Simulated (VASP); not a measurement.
VASP input:

File POSCAR:
```
Mg2Ge
1
   -0.0320349672     3.2034967181     3.2034967181
    3.2034967181    -0.0320349672     3.2034967181
    3.1714617509     3.1714617509     0.0000000000
Mg Ge
2 1
Direct
  0.2500000000   0.2500000000   0.2500000000
  0.7500000000   0.7500000000   0.7500000000
  1.0000000000   0.0000000000   0.0000000000
```

**INCAR**
```
ALGO = Normal
EDIFF = 1E-7
ENCUT = 480
GGA = PE
ISIF = 2
ISMEAR = 0
LASPH = .True.
LCHARG = .False.
LMAXMIX = 4
LREAL = .False.
LWAVE = .False.
NELM = 100
PREC = Accurate
SIGMA = 0.05
SYSTEM = Mg2Ge
```

### KPOINTS
```
Automatic mesh
0
Gamma
6 6 6
0 0 0
```

POTCAR, in this order: Mg Ge_d (PBE.64 set). Program: vasp_std.

Problem. Translate this PBE calculation to Quantum ESPRESSO's pw.x.

Solution. One equivalent input (not run):
```
&CONTROL
  calculation = 'scf'
  pseudo_dir = './pseudo'
  outdir = './out'
  tprnfor = .true.
  tstress = .true.
/
&SYSTEM
  ibrav = 0
  nat = 3
  ntyp = 2
  ecutwfc = 84
  occupations = 'smearing'
  smearing = 'gaussian'
  degauss = 0.003675
  input_dft = 'pbe'
/
&ELECTRONS
  conv_thr = 7.3e-09
  electron_maxstep = 100
/
ATOMIC_SPECIES
  Mg 24.305 Mg.upf
  Ge 72.630 Ge.upf
CELL_PARAMETERS angstrom
    -0.0320350    3.2034967    3.2034967
     3.2034967   -0.0320350    3.2034967
     3.1714618    3.1714618    0.0000000
ATOMIC_POSITIONS crystal
  Mg   0.2500000  0.2500000  0.2500000
  Mg   0.7500000  0.7500000  0.7500000
  Ge   1.0000000  0.0000000  0.0000000
K_POINTS automatic
  6 6 6 0 0 0
```
The two are equivalent in intent, not identical: the potentials are each code's own (VASP's PAW set, PseudoDojo norm-conserving files in pw.x), so ENCUT and ecutwfc are chosen apart and not converted; conv_thr bounds pw.x's estimated SCF error, while EDIFF bounds the energy change between steps.

The compound is Mg2Ge in the antifluorite structure. This cell was strained or had an atom moved on purpose.
